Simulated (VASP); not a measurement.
A convergence study with VASP on MnSb (NiAs type): one setting is varied, all else stays as given below, so the limit is that of these other settings.

```
CELL_PARAMETERS angstrom
      2.06500    -3.57668     0.00000
      2.06500     3.57668     0.00000
      0.00000     0.00000     5.79000
ATOMIC_POSITIONS crystal
  Mn 0.00000 0.00000 0.50000
  Mn 0.00000 0.00000 0.00000
  Sb 0.33333 0.66667 0.25000
  Sb 0.66667 0.33333 0.75000
```
Starting moments (μB, in the order of the record's atoms Mn Mn Sb Sb): 3.6 3.6 0.0 0.0.

The numbers are results of PBE GGA, VASP's PBE PAW potentials (set 64) (plane waves; VASP), not measurements. The tightest run used: 550 eV cut-off, 18×18×11 Γ-centred mesh, first-order Methfessel-Paxton smearing of 0.10 eV, potentials Mn_pv Sb.

The moments were started parallel, and other spin orders were not tried in this run.

```tsv
setting	E (eV/atom)	pressure (GPa)	moment (μB)	irreducible k-points
1×1×1 mesh	-4.3286	-9.81	4.000	1
2×2×1 mesh	-6.7097	-5.69	6.500	2
3×3×2 mesh	-6.5320	-4.02	6.231	6
4×4×2 mesh	-6.5547	-4.85	6.154	8
5×5×3 mesh	-6.5799	-2.72	6.730	10
6×6×4 mesh	-6.5838	-2.58	6.697	21
7×7×4 mesh	-6.5838	-3.18	6.580	24
```

Task: These are the cheaper rows. Estimate the results at 18×18×11 mesh, and how far the last row shown lies from them.

Result: 
```tsv
quantity	tightest run	last row shown is off by
E (eV/atom)	-6.5813	-0.0025
pressure (GPa)	-2.75	-0.43
moment (μB)	6.678	-0.098
```

The compound is MnSb in the NiAs type structure. The cell was not relaxed at this level.
